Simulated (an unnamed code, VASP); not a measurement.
# SiC in two plane-wave programs, part 2 of 2

One calculation is typed for both programs; each brings its own data sets. How far apart do they land? The cell is generated by rule, not measured, and may not be a known phase. The cell is taken from a series of runs on this material, whose earlier steps may have relaxed, scaled, displaced or heated it; both programs get it as it stands.

VASP 6.6.1 and the unnamed code.

So far: The starting structure; VASP: zone-centre phonons, LDA.

### Step 2. VASP: zone-centre phonons, LDA (continued)

Level of this step: LDA; plane waves and PAW (Si, C); invented cell (VASP).

Numbers of over 12 decimals in the logs are rounded to 6 here.

Parts of OUTCAR (step 2):

```text
ion  position               nearest neighbor table
   1  0.130  0.168  0.921-   6 1.83   6 1.84   2 2.38   2 2.80   2 2.95
   2  0.487  0.846  0.167-   3 2.38   1 2.38   1 2.80   3 2.80   3 2.95   1 2.95
   3  0.165  0.203  0.412-   4 1.83   4 1.84   2 2.38   2 2.80   2 2.95
   4  0.658  0.181  0.563-   5 1.61   5 1.61   3 1.83   3 1.84
   5  0.657  0.677  0.667-   4 1.61   6 1.61   4 1.61   6 1.61
   6  0.153  0.675  0.771-   5 1.61   5 1.61   1 1.83   1 1.84

  LATTYP: Found a base centered monoclinic cell.
 ALAT       =     3.9387521214
 B/A-ratio  =     0.9577780207
 C/A-ratio  =     2.0718790601
 COS(beta)  =    -0.0205242930

 Subroutine GETGRP returns: Found  2 space group operations
 (whereof  1 operations were pure point group operations)

The static configuration has the point symmetry C_1 .
 The point group associated with its full space group is C_2 .

 Found     78 irreducible k-points:

   k-points           NKPTS =     78   k-points in BZ     NKDIM =     78   number of bands    NBANDS=     18

   dimension x,y,z NGX =    24 NGY =   24 NGZ =   70
   dimension x,y,z NGXF=    48 NGYF=   48 NGZF=  140

   ENCUT  =  600.0 eV  44.10 Ry    6.64 a.u.   5.45  5.45 16.30*2*pi/ulx,y,z

   NELECT =      24.0000    total number of electrons

 k-points in reciprocal lattice and weights: Automatic mesh
   0.00000000  0.00000000  0.00000000       0.004
   0.12500000  0.00000000  0.00000000       0.016
   0.25000000  0.00000000  0.00000000       0.016
   0.37500000  0.00000000  0.00000000       0.016
   0.50000000  0.00000000  0.00000000       0.008
   0.12500000  0.12500000  0.00000000       0.008
   0.25000000  0.12500000  0.00000000       0.016
   0.37500000  0.12500000 -0.00000000       0.016
   0.50000000  0.12500000  0.00000000       0.016
[...]
-----------------------------------------------------------------------------------
    total drift:                                0.000009     -0.000009     -0.000002

 Eigenvectors and eigenvalues of the dynamical matrix
 ----------------------------------------------------

   1 f  =   30.364343 THz   190.784793 2PiTHz 1012.845456 cm-1   125.576775 meV
             X         Y         Z           dx          dy          dz
      1.144918  1.247141  7.362419     0.001274   -0.001035   -0.022723
      1.504787  2.462108  1.011613    -0.006076   -0.006076    0.011179
      0.807711  0.909934  3.232752    -0.001035    0.001274   -0.022723
      2.274384  1.000076  4.330617     0.047389    0.038740    0.421272
      2.382155  2.435242  5.047359    -0.077250   -0.077250   -0.790187
      1.102287  2.495503  6.014328     0.038740    0.047389    0.421272

   2 f  =   29.110149 THz   182.904463 2PiTHz  971.010066 cm-1   120.389850 meV
             X         Y         Z           dx          dy          dz
      1.144918  1.247141  7.362419     0.016452    0.023043    0.194572
      1.504787  2.462108  1.011613    -0.011861    0.011861    0.000000
      0.807711  0.909934  3.232752    -0.023043   -0.016452   -0.194572
      2.274384  1.000076  4.330617     0.095405    0.040912    0.670622
      2.382155  2.435242  5.047359    -0.026249    0.026249   -0.000000
      1.102287  2.495503  6.014328    -0.040912   -0.095405   -0.670622

   3 f  =   25.214902 THz   158.429899 2PiTHz  841.078584 cm-1   104.280407 meV
             X         Y         Z           dx          dy          dz
      1.144918  1.247141  7.362419    -0.009009    0.134008   -0.024303
      1.504787  2.462108  1.011613     0.002571   -0.002571   -0.000000
      0.807711  0.909934  3.232752    -0.134008    0.009009    0.024303
      2.274384  1.000076  4.330617     0.398294   -0.297328   -0.054637
      2.382155  2.435242  5.047359    -0.480975    0.480975   -0.000000
      1.102287  2.495503  6.014328     0.297328   -0.398294    0.054637

   4 f  =   24.697459 THz   155.178710 2PiTHz  823.818550 cm-1   102.140437 meV
             X         Y         Z           dx          dy          dz
      1.144918  1.247141  7.362419     0.001597    0.176148   -0.032813
      1.504787  2.462108  1.011613     0.005583    0.005583    0.017653
      0.807711  0.909934  3.232752     0.176148    0.001597   -0.032813
      2.274384  1.000076  4.330617    -0.441103   -0.273741    0.077137
      2.382155  2.435242  5.047359     0.434715    0.434715   -0.080903
      1.102287  2.495503  6.014328    -0.273741   -0.441103    0.077137

   5 f  =   23.066071 THz   144.928401 2PiTHz  769.401326 cm-1    95.393564 meV
             X         Y         Z           dx          dy          dz
      1.144918  1.247141  7.362419     0.007678    0.275187   -0.037049
      1.504787  2.462108  1.011613     0.007951   -0.007951    0.000000
      0.807711  0.909934  3.232752    -0.275187   -0.007678    0.037049
      2.274384  1.000076  4.330617     0.475371    0.345690   -0.077015
      2.382155  2.435242  5.047359     0.267146   -0.267146    0.000000
      1.102287  2.495503  6.014328    -0.345690   -0.475371    0.077015

   6 f  =   22.259187 THz   139.858595 2PiTHz  742.486551 cm-1    92.056558 meV
             X         Y         Z           dx          dy          dz
      1.144918  1.247141  7.362419    -0.008367    0.260632    0.037012
      1.504787  2.462108  1.011613     0.005305    0.005305   -0.005052
      0.807711  0.909934  3.232752     0.260632   -0.008367    0.037012
      2.274384  1.000076  4.330617    -0.442920    0.364334   -0.047837
      2.382155  2.435242  5.047359    -0.315178   -0.315178   -0.009776
      1.102287  2.495503  6.014328     0.364334   -0.442920   -0.047837

   7 f  =   20.759671 THz   130.436859 2PiTHz  692.468081 cm-1    85.855061 meV
             X         Y         Z           dx          dy          dz
      1.144918  1.247141  7.362419    -0.056560    0.011076   -0.464621
      1.504787  2.462108  1.011613     0.004082    0.004082    0.101090
      0.807711  0.909934  3.232752     0.011076   -0.056560   -0.464621
      2.274384  1.000076  4.330617    -0.000260    0.081485    0.400152
      2.382155  2.435242  5.047359    -0.018046   -0.018046    0.466031
      1.102287  2.495503  6.014328     0.081485   -0.000260    0.400152

   8 f  =   13.679788 THz    85.952643 2PiTHz  456.308611 cm-1    56.575032 meV
             X         Y         Z           dx          dy          dz
      1.144918  1.247141  7.362419     0.157041   -0.068178    0.631109
      1.504787  2.462108  1.011613    -0.136244    0.136244    0.000000
      0.807711  0.909934  3.232752     0.068178   -0.157041   -0.631109
      2.274384  1.000076  4.330617     0.026213    0.093900   -0.199157
      2.382155  2.435242  5.047359    -0.068270    0.068270   -0.000000
      1.102287  2.495503  6.014328    -0.093900   -0.026213    0.199157

   9 f  =   12.461806 THz    78.299837 2PiTHz  415.681109 cm-1    51.537866 meV
             X         Y         Z           dx          dy          dz
      1.144918  1.247141  7.362419    -0.096462   -0.338863    0.080900
      1.504787  2.462108  1.011613    -0.050535   -0.050535   -0.214046
      0.807711  0.909934  3.232752    -0.338863   -0.096462    0.080900
      2.274384  1.000076  4.330617    -0.072035    0.457790    0.039061
      2.382155  2.435242  5.047359     0.357173    0.357173    0.001734
      1.102287  2.495503  6.014328     0.457790   -0.072035    0.039061

  10 f  =   12.322672 THz    77.425632 2PiTHz  411.040096 cm-1    50.962454 meV
             X         Y         Z           dx          dy          dz
      1.144918  1.247141  7.362419     0.129563   -0.353718   -0.172188
      1.504787  2.462108  1.011613     0.008119   -0.008119   -0.000000
      0.807711  0.909934  3.232752     0.353718   -0.129563    0.172188
      2.274384  1.000076  4.330617     0.046996    0.459680    0.011090
      2.382155  2.435242  5.047359    -0.338741    0.338741   -0.000000
      1.102287  2.495503  6.014328    -0.459680   -0.046996   -0.011090

  11 f  =   11.001394 THz    69.123796 2PiTHz  366.966997 cm-1    45.498089 meV
             X         Y         Z           dx          dy          dz
      1.144918  1.247141  7.362419    -0.271335   -0.025560   -0.164804
      1.504787  2.462108  1.011613     0.159222    0.159222    0.754356
      0.807711  0.909934  3.232752    -0.025560   -0.271335   -0.164804
      2.274384  1.000076  4.330617     0.022124    0.101965   -0.216021
      2.382155  2.435242  5.047359     0.086287    0.086287   -0.217660
      1.102287  2.495503  6.014328     0.101965    0.022124   -0.216021

  12 f  =    6.414897 THz    40.305986 2PiTHz  213.977927 cm-1    26.529870 meV
             X         Y         Z           dx          dy          dz
      1.144918  1.247141  7.362419    -0.580015   -0.324764    0.121730
      1.504787  2.462108  1.011613     0.093298   -0.093298   -0.000000
      0.807711  0.909934  3.232752     0.324764    0.580015   -0.121730
      2.274384  1.000076  4.330617     0.170995   -0.010497   -0.029377
      2.382155  2.435242  5.047359     0.066153   -0.066153    0.000000
      1.102287  2.495503  6.014328     0.010497   -0.170995    0.029377

  13 f  =    6.232201 THz    39.158075 2PiTHz  207.883857 cm-1    25.774302 meV
             X         Y         Z           dx          dy          dz
      1.144918  1.247141  7.362419     0.510913   -0.368492   -0.098617
      1.504787  2.462108  1.011613     0.067380    0.067380    0.276999
      0.807711  0.909934  3.232752    -0.368492    0.510913   -0.098617
      2.274384  1.000076  4.330617    -0.198187   -0.035499   -0.040155
      2.382155  2.435242  5.047359    -0.086727   -0.086727   -0.041943
      1.102287  2.495503  6.014328    -0.035499   -0.198187   -0.040155
    [... 43 further lines ...]
      2.382155  2.435242  5.047359    -0.113920   -0.113920    0.053171
      1.102287  2.495503  6.014328    -0.114303   -0.110114    0.067442

 ELASTIC MODULI CONTR FROM IONIC RELAXATION (kBar)
 Direction    XX          YY          ZZ          XY          YZ          ZX
 --------------------------------------------------------------------------------
 XX        -404.8727   -139.6028   -671.9846     30.5191     18.0377   -339.8527
 YY        -139.6028   -404.8727   -671.9846     29.4512   -319.0156      9.4310
 ZZ        -671.9846   -671.9846  -3413.6025    313.9762   -120.2503   -128.7877
 XY          30.5191     29.4512    313.9762    -79.3231    -70.0306    -79.6910
 YZ          18.0377   -319.0156   -120.2503    -70.0306   -983.6646     90.1044
 ZX        -339.8527      9.4310   -128.7877    -79.6910     90.1044  -1105.3587
 --------------------------------------------------------------------------------
```

### Step 3. The unnamed code: zone-centre phonons, LDA

The unnamed code runs on its PAW soft_1 files.

The same cell, functional (in two slightly different forms), mesh and smearing now go to the unnamed code, which takes its cutoff from its data sets.

Input file input.yaml:

```yaml
crystal:
  lattice:
    - [2.7150353163, 0.0475101905, -0.2502263573]
    - [0.0475101905, 2.7150353163, -0.2502263573]
    - [0.8505027487, 0.8505027487, 8.0714916217]
  atoms:
    - { symbol: Si, position: [0.1301114455, 0.1684327537, -0.0785937509] }
    - { symbol: Si, position: [0.4872267666, 0.8461065667, 0.1666666667] }
    - { symbol: Si, position: [0.1649005797, 0.2032218879, 0.4119270843] }
    - { symbol: C, position: [0.658319766, 0.1806079156, 0.5625402315] }
    - { symbol: C, position: [0.6567160245, 0.6766173088, 0.6666666667] }
    - { symbol: C, position: [0.1527254178, 0.6750135674, 0.7707931018] }
kpoints:
  mp_grid: { grid: [8, 8, 4] }
hamiltonian:
  xc: lda
  pseudopotentials: { kind: paw, paw: { folder: soft_1 }, xc_functional: pbe }
scf:
  occupations: { method: gaussian, width: 0.02 }
output:
  eigenvalues: true
phonons:
  method: dfpt
```

Command:

```
$ dft run input.yaml --threads 8 --pin off --max-ram 20480MiB --backend cpu --events-out ev --progress --plain --runs-dir out
```

What it wrote:

```text
Engine: dft, aarch64-unknown-linux-gnu
Pseudopotentials: kind: paw
Pseudopotential: Si, paw, valence charge 4, recommended cutoff 420 eV (normal), soft_1/Si.paw
Pseudopotential: C, paw, valence charge 4, recommended cutoff 420 eV (normal), soft_1/C.paw
Functional definition: SPW92
  exchange = slater_x
  correlation = pw_c
Crystal: 6 atoms, lattice volume = 60.616 Å³
Basis set: ecut = 420 eV, 1197 PW (Γ), exchange–correlation on 48×48×120 points (8 copies of the dense FFT grid, shifted against one another)
Bands: 18, of which v1, the nominal top of the filled ones, is band 12 counted from 1 (11 counted from 0)
Symmetry: 2 space group operations
k-points: 132 of 256 (irreducible under 1 space group operation, time reversal used)
Non-local potential: Si, projectors of the file, l = 0: 2, l = 1: 2, l = 2: 1
Non-local potential: C, projectors of the file, l = 0: 2, l = 1: 2, l = 2: 1
PAW form: soft (Blöchl's): semilocal exchange-correlation on the pseudo side does not see the compensation charge
PAW frozen core: Si, regenerated for the run's functional, and the local potential with it (the file was generated under x = pbe(κ = 0.804, μ = 0.219515), c = pbe(β = 0.066725))
PAW frozen core: C, regenerated for the run's functional, and the local potential with it (the file was generated under x = pbe(κ = 0.804, μ = 0.219515), c = pbe(β = 0.066725))
PAW one-centre angular grid: Si, 110 points (default); XC on 64 Gauss nodes
PAW one-centre angular grid: C, 110 points (default); XC on 64 Gauss nodes
Initial density: superposition of atomic densities (chi_scale 0.1, normalization cell, long waves 60 % of neutral atoms (reshape's long-wave potential 1.60 eV rms, cloud 1.87 Å wide))
Initial wavefunctions: pseudopotential atomic-orbital guess
Functional: x = slater, c = lda
SCF iter   1: F=—  HF=-2553.182726 eV  |F-HF|=—  |Δ(HF+E_count)|=         —  Δρ=9.10e-2  dr2=4.99e0  ethr=3.10e-3  ⟨swp⟩=7.0  Hψ=15584  notcnv=0
preconditioner: auto → none  [insulator: Δε(μ)=0.035 eV  Ē_g=11.152 eV  σ=0.020 eV  W_gap=0.62  n_scr=10 (ndim 8)  ℏωp=23.4 eV  f_vac=0.000  D(μ)=3.17/eV (n_scr^D=26)  ε∞_Penn≈5.4]
SCF iter   2: F=—  HF=-2551.570938 eV  |F-HF|=—  |Δ(HF+E_count)|=    1.61e0  Δρ=2.96e-2  dr2=3.77e-1  ethr=3.10e-3  ⟨swp⟩=2.9  Hψ=5972  notcnv=0  defer=196
SCF iter   3: F=—  HF=-2551.477839 eV  |F-HF|=—  |Δ(HF+E_count)|=   9.31e-2  Δρ=8.81e-3  dr2=2.57e-2  ethr=1.57e-3  ⟨swp⟩=2.8  Hψ=4113  notcnv=0  defer=192
SCF iter   4: F=—  HF=-2551.473798 eV  |F-HF|=—  |Δ(HF+E_count)|=   4.04e-3  Δρ=9.22e-4  dr2=2.51e-4  ethr=1.07e-4  ⟨swp⟩=3.0  Hψ=4300  notcnv=0  defer=192
SCF iter   5: F=—  HF=-2551.473832 eV  |F-HF|=—  |Δ(HF+E_count)|=   3.41e-5  Δρ=9.48e-5  dr2=7.62e-6  ethr=1.05e-6  ⟨swp⟩=2.6  Hψ=3321  notcnv=0  defer=192
SCF iter   6: F=—  HF=-2551.473833 eV  |F-HF|=—  |Δ(HF+E_count)|=   9.76e-7  Δρ=2.94e-5  dr2=1.26e-6  ethr=3.18e-8  ⟨swp⟩=2.7  Hψ=3621  notcnv=0  defer=192
SCF iter   7: F=—  HF=-2551.473832 eV  |F-HF|=—  |Δ(HF+E_count)|=   7.36e-7  Δρ=7.84e-6  dr2=1.67e-8  ethr=5.24e-9  ⟨swp⟩=2.8  Hψ=3728  notcnv=0  defer=192
SCF iter   8: F=—  HF=-2551.473832 eV  |F-HF|=—  |Δ(HF+E_count)|=   5.34e-9  Δρ=1.46e-6  dr2=9.88e-10  ethr=6.97e-11  ⟨swp⟩=2.6  Hψ=3615  notcnv=0  defer=192
SCF iter   9: F=—  HF=-2551.473832 eV  |F-HF|=—  |Δ(HF+E_count)|=  3.23e-11  Δρ=2.26e-7  dr2=3.01e-11  ethr=4.12e-12  ⟨swp⟩=2.1  Hψ=3383  notcnv=0  defer=192
SCF iter  10: F=-2551.473832 eV  HF=-2551.473832 eV  |F-HF|=4.55e-13  |Δ(HF+E_count)|=  3.18e-12  Δρ=3.99e-8  dr2=3.76e-13  ethr=1.00e-12  ⟨swp⟩=12.2  Hψ=13531  notcnv=0
SCF 1 converged in 10 iterations: F = -2551.473832 eV  dr2 = 3.76e-13
  greatest PAW one-centre occupation: 0.676 electrons in one spin orbital (limit 2), on the Si atom at site 1 (counted from 0), in its partial waves of l = 0
DFPT response loops at Γ: preconditioner auto → Kerker (q_TF=auto, 2.338 Å⁻¹) (partly filled bands, converged f_vac=0.000); β = 1.00, the filter's whole step (`scf.mixing.beta` (0.50) is not read by the response loops under this deck's `scf.mixing.preconditioner`; to damp them name `kerker` or `kerker_dos`, under which they read `scf.mixing.beta`, and type it under 1.00, their step now; both keys bind the ground state too); Broyden in place of MSR1
SCF converged after 10 iterations
Free energy (F): -2551.473832 eV
Harris-Foulkes:  -2551.473832 eV  (|F-HF|=4.55e-13)
Internal energy: -2551.473692 eV  (E = F + TS)
E sigma→0 (E₀):  -2551.473762 eV
Entropy (-TS):   -0.000140 eV (-0.023 meV/atom)
Fermi energy:    11.022749 eV
--- Per-component energies (eV) ---
  E_band       = 92.255308
  E_kinetic    = 394.477422
  E_local      = -581.273559  (includes V_loc(G=0)·N_el)
  E_nonlocal   = 143.084039
  E_hartree    = 245.156986
  E_xc         = -313.093378
  E_vxc        = -323.869147  (∫ρ·V_xc dr)
  E_paw        = -1731.231495  (= ΣΔE_a)
  E_vpaw       = -30.477564  (= ΣTr[D̂ρ^β])
  E_aug_tail   = 0.000149  (compensation charges beyond the density's cutoff)
  E_ewald      = -709.035345
  E_core_change = 0.441490  (= ΣΔE_core)
  E_smearing   = -0.000140  (= −TS)
  E_closure    = -0.000000  (closes the sum)
  Σ components = -2551.473832   (vs F -2551.473832, Δ=0.00e0)
--- Band table (eV; the first three rows and the last of 132) ---
  k-point 0: bands = [... 8 lower, 10.4896, 10.6610, 10.7536, 13.4206, 14.7222, 15.1834, 15.2339, 15.6459, ... 2 higher]
  k-point 1: bands = [... 8 lower, 10.4787, 10.6555, 11.6127, 13.4726, 14.6821, 14.8451, 15.4623, 15.8238, ... 2 higher]
  k-point 2: bands = [... 8 lower, 10.4745, 10.6489, 12.2525, 13.5755, 14.3931, 14.7908, 15.4423, 16.0576, ... 2 higher]
  k-point 131: bands = [... 8 lower, 6.4813, 7.1634, 8.0229, 8.5087, 8.8500, 10.3922, 10.8035, 11.7993, ... 2 higher]
--- Phonons (Γ-DFPT): 10 representative perturbations + reference, on 132 of 256 k-points (Σ response iterations 30) ---
  k mesh reduced under 1 symmetry operation, with k and −k counted as one. Each operation leaves every solved perturbation unchanged. A smaller set is not used because it would not reduce the number of displacements times k-points to solve
  ASR residual: 1.486e-5 → 0.000e0 eV/Å²; symmetrization residual: 3.480e-7 eV/Å²
  ASR residual per site (eV/Å²): 1.33e-5 4.86e-6 1.33e-5 1.49e-5 1.40e-5 1.49e-5
  Γ frequencies (cm⁻¹): -98.76 0.00 0.00 0.00 145.23 207.90 214.01 367.35 411.15 415.87 456.87 694.06 740.69 768.05 822.90 840.03 971.83 1011.35
  non-analytic LO–TO correction: not included (Born effective charges unavailable; polar crystals: no LO–TO splitting at Γ)
```

The job ended after 33 s (8 threads of Arm Neoverse N1, shared host; peak memory 0.84 GiB).

### Step 4. Comparison

Known differences besides the potentials themselves: the cutoff is 420 eV in the unnamed code and 600 eV in VASP; VASP's log shows a relativistic correction to its local exchange, the unnamed code's none. Total energies have different zeros and are not compared.

Both answers:

```
                                              quantity  unnamed   VASP  difference
optical mode 1 (imaginary, printed as negative) (cm⁻¹)   -98.8   -99.7        +0.9
                                 optical mode 2 (cm⁻¹)   145.2   145.0     +0.17 %
                                 optical mode 3 (cm⁻¹)   207.9   207.9     +0.01 %
                                 optical mode 4 (cm⁻¹)   214.0   214.0     +0.01 %
                                 optical mode 5 (cm⁻¹)   367.4   367.0     +0.10 %
                                 optical mode 6 (cm⁻¹)   411.1   411.0     +0.03 %
                                 optical mode 7 (cm⁻¹)   415.9   415.7     +0.05 %
                                 optical mode 8 (cm⁻¹)   456.9   456.3     +0.12 %
                                 optical mode 9 (cm⁻¹)   694.1   692.5     +0.23 %
                                optical mode 10 (cm⁻¹)   740.7   742.5     -0.24 %
                                optical mode 11 (cm⁻¹)   768.0   769.4     -0.18 %
                                optical mode 12 (cm⁻¹)   822.9   823.8     -0.11 %
                                optical mode 13 (cm⁻¹)   840.0   841.1     -0.12 %
                                optical mode 14 (cm⁻¹)   971.8   971.0     +0.08 %
                                optical mode 15 (cm⁻¹)  1011.4  1012.8     -0.15 %
```

Modes are paired by rising frequency, not by their patterns, so a pair may set unlike modes beside each other; they are those without the splitting of longitudinal modes.

### Step 5. Summary of results

| Item | Value |
| --- | --- |
| r.m.s. difference of the optical zone-centre modes, each program's sorted by frequency (zone-centre phonons, LDA) | 0.96 cm⁻¹ |

In words: The r.m.s. difference of the optical zone-centre modes, each program's sorted by frequency is 0.96 cm⁻¹ (zone-centre phonons, LDA). How closely two codes agree says nothing of how well the functional describes the real material.

[Lines on the potential files, build, host, timing and source positions are cut from VASP's logs without a mark.]

[Logs are printed without paths, hosts, clocks, repeated set-up lines and the standing remarks that a program may print on its own settings, such as how far it seeks lower states.]

[Hosts, paths, dates, database ids (printed as entryN), source tags and the programs' standing remarks are cut or masked in the printed files.]

[VASP runs that did not converge can be left out without a line of their own.]
